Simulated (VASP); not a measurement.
Given:

```xyz
79
Lattice="9.1758 -4.8066 0.0004 9.1758 4.8066 0.0004 6.6576 0.0000 7.9357" Properties=species:S:1:pos:R:3 pbc="T T T"
Al     4.4016     0.0000     1.3968
Al     1.8507     0.0000     0.5873
Al     8.0902    -0.0132     2.5951
Al    13.9828     0.0000     7.3488
Al     7.7305     0.0000     5.3647
Al     5.1795     0.0000     4.5552
Al    11.4318     0.0000     6.5393
Al    15.2419     2.4033     3.3812
Al     8.9896     2.4033     1.3970
Al     6.4386     2.4033     0.5875
Al    12.6909     2.4033     2.5716
Al    18.5707     2.4033     7.3490
Al    12.3184     2.4033     5.3649
Al     9.7419     2.3676     4.5070
Al    16.0198     2.4033     6.5395
Al    15.2419    -2.4033     3.3812
Al     8.9896    -2.4033     1.3970
Al     6.4386    -2.4033     0.5875
Al    12.6909    -2.4033     2.5716
Al    18.5707    -2.4033     7.3490
Al    12.3184    -2.4033     5.3649
Al     9.7595    -2.3654     4.5590
Al    16.0198    -2.4033     6.5395
Al    19.8298     0.0000     3.3814
Al    13.5775     0.0000     1.3972
Al    11.0216    -0.0205     0.5766
Al    17.2789     0.0000     2.5718
Al    23.1586     0.0000     7.3492
Al    16.9063     0.0000     5.3651
Al    14.3554     0.0000     4.5556
Al    20.6077     0.0000     6.5397
O      4.7906    -0.9325     2.9760
O      5.1759     1.6679     1.7619
O      7.7141     0.9325     0.9923
O      6.8403     0.7354     3.7458
O      7.3288    -1.6679     2.2064
O      5.6644    -0.7354     0.2224
O      8.1194    -0.9325     6.9438
O      8.5047     1.6679     5.7297
O     11.0026     0.8822     4.9706
O     10.1691     0.7354     7.7137
O     10.6576    -1.6679     6.1742
O      9.0301    -0.7153     4.2104
O      9.3504     1.4994     2.9795
O      9.7638     4.0712     1.7621
O     12.3020     3.3358     0.9925
O     11.4282     3.1387     3.7460
O     11.9596     0.6944     2.1694
O     10.2523     1.6679     0.2227
O     12.7073     1.4708     6.9440
O     13.0926     4.0712     5.7299
O     15.6308     3.3358     4.9603
O     14.7570     3.1387     7.7139
O     15.2456     0.7354     6.1744
O     13.5811     1.6679     4.1905
O      9.3785    -3.3358     2.9762
O      9.7758    -0.7818     1.7359
O     12.3020    -1.4708     0.9925
O     11.4222    -1.7050     3.7439
O     11.9167    -4.0712     2.2066
O     10.2523    -3.1387     0.2227
O     12.7073    -3.3358     6.9440
O     13.0926    -0.7354     5.7299
O     15.6308    -1.4708     4.9603
O     14.7570    -1.6679     7.7139
O     15.2456    -4.0712     6.1744
O     13.5811    -3.1387     4.1905
O     13.9664    -0.9325     2.9764
O     14.3517     1.6679     1.7623
O     16.8899     0.9325     0.9927
O     16.0161     0.7354     3.7462
O     16.5047    -1.6679     2.2068
O     14.8402    -0.7354     0.2229
O     17.2952    -0.9325     6.9443
O     17.6805     1.6679     5.7302
O     20.2188     0.9325     4.9605
O     19.3449     0.7354     7.7141
O     19.8335    -1.6679     6.1746
O     18.1691    -0.7354     4.1907
```
Cell charge -2.

Method: PBE GGA, VASP's PBE PAW potentials (set 64) (plane waves; VASP 6.6.1). Settings: PREC = Normal, LREAL = Auto, ISYM = 0, NELECT = 383.0, EDIFF = 1E-5, 400 eV cut-off, 1×1×1 Γ-centred mesh, Gaussian smearing of 0.050 eV, potentials Al O. Starting moments (MAGMOM): 79*0.0127. The cell's moment is fixed (NUPDOWN = 1).

The cell is charged, with a uniform compensating background. The supercell is sampled at Γ alone, which is coarse: total energies, pressure and levels can be off, energies of defects by several tenths of an eV.

The ions are relaxed. Which structure does the run end with?

```xyz
79
Lattice="9.1758 -4.8066 0.0004 9.1758 4.8066 0.0004 6.6576 0.0000 7.9357" Properties=species:S:1:pos:R:3 pbc="T T T"
Al     4.3986    -0.0031     1.3963
Al     1.8503    -0.0022     0.5866
Al     8.3004    -0.0018     2.6330
Al    13.9875     0.0109     7.3655
Al     7.7168     0.0036     5.3684
Al     5.1919    -0.0113     4.5453
Al    11.4200    -0.0016     6.5204
Al    15.2572     2.4094     3.3662
Al     8.9804     2.4062     1.3836
Al     6.4419     2.3945     0.6037
Al    12.6729     2.3868     2.5722
Al    18.5696     2.3771     7.3348
Al    12.3107     2.3932     5.3758
Al     9.7948     2.2791     4.4747
Al    16.0279     2.3936     6.5344
Al    15.2506    -2.4244     3.3864
Al     8.9791    -2.4144     1.3939
Al     6.4488    -2.3887     0.5881
Al    12.6727    -2.3932     2.5737
Al    18.5699    -2.3836     7.3326
Al    12.3200    -2.4136     5.3511
Al     9.7901    -2.2710     4.4952
Al    16.0264    -2.3949     6.5369
Al    19.8156    -0.0014     3.4046
Al    13.5760     0.0130     1.3947
Al    10.9863    -0.0140     0.7280
Al    17.2805    -0.0029     2.5833
Al    23.1606    -0.0016     7.3493
Al    16.9421    -0.0012     5.3760
Al    14.3466    -0.0020     4.5522
Al    20.6161    -0.0031     6.5406
O      4.7838    -0.9358     2.9694
O      5.1668     1.6617     1.7619
O      7.7074     0.9389     0.9913
O      6.8326     0.7281     3.7486
O      7.3258    -1.6708     2.1970
O      5.6558    -0.7332     0.2214
O      8.1059    -0.9307     6.9525
O      8.5001     1.6697     5.7279
O     11.0483     1.0303     5.0910
O     10.1656     0.7422     7.7203
O     10.6533    -1.6627     6.1846
O      8.8587    -0.7735     4.2357
O      9.2713     1.5612     2.9300
O      9.7562     4.0790     1.7491
O     12.3051     3.3344     0.9804
O     11.4297     3.1413     3.7321
O     12.0066     0.7876     2.0774
O     10.2500     1.6644     0.2178
O     12.7386     1.4843     6.9655
O     13.0979     4.0649     5.7285
O     15.5756     3.3127     4.9763
O     14.7650     3.1479     7.7081
O     15.2480     0.7311     6.1762
O     13.5781     1.6610     4.1854
O      9.3741    -3.3393     2.9775
O      9.6774    -0.7916     1.6559
O     12.3013    -1.4878     0.9920
O     11.4647    -1.8269     3.7846
O     11.9145    -4.0854     2.2108
O     10.2439    -3.1532     0.2160
O     12.7136    -3.3342     6.9428
O     13.0896    -0.7322     5.7264
O     15.6345    -1.4718     4.9572
O     14.7228    -1.6860     7.6658
O     15.2473    -4.0717     6.1883
O     13.6151    -3.1582     4.2086
O     13.9617    -0.9354     2.9797
O     14.3940     1.6683     1.7549
O     16.8978     0.9198     0.9886
O     16.0182     0.7375     3.7487
O     16.4577    -1.6302     2.1939
O     14.8441    -0.7374     0.2276
O     17.2956    -0.9251     6.9591
O     17.6903     1.6747     5.7164
O     20.2243     0.8949     4.9762
O     19.3663     0.7378     7.6804
O     19.8359    -1.6410     6.1978
O     18.1729    -0.7547     4.1915
```
Cell charge -2. The cell ends with 1.00 μB, on the first 30 sites 0.00 0.00 0.00 0.00 0.00 0.00 0.00 0.00 0.00 0.00 0.00 0.00 0.00 0.00 0.00 0.00 0.00 0.00 0.00 0.00 0.00 0.00 0.00 0.00 0.00 0.00 0.00 0.00 0.00 0.00 μB.

How much energy does the relaxation gain?

The energy (σ→0) changes by -30.1 meV/atom, in 15 ionic steps.

The hole left in the spin-down levels is shared by the smearing between two levels of nearly the same energy (6.17 eV), so this is the relaxation around a spread-out hole. PBE tends to spread such holes; a hybrid functional can localise one on a single oxygen, with other displacements and another energy gain.

The cell is a supercell with a defect, built from Al2O3 (corundum): vac_Al, charge -2.
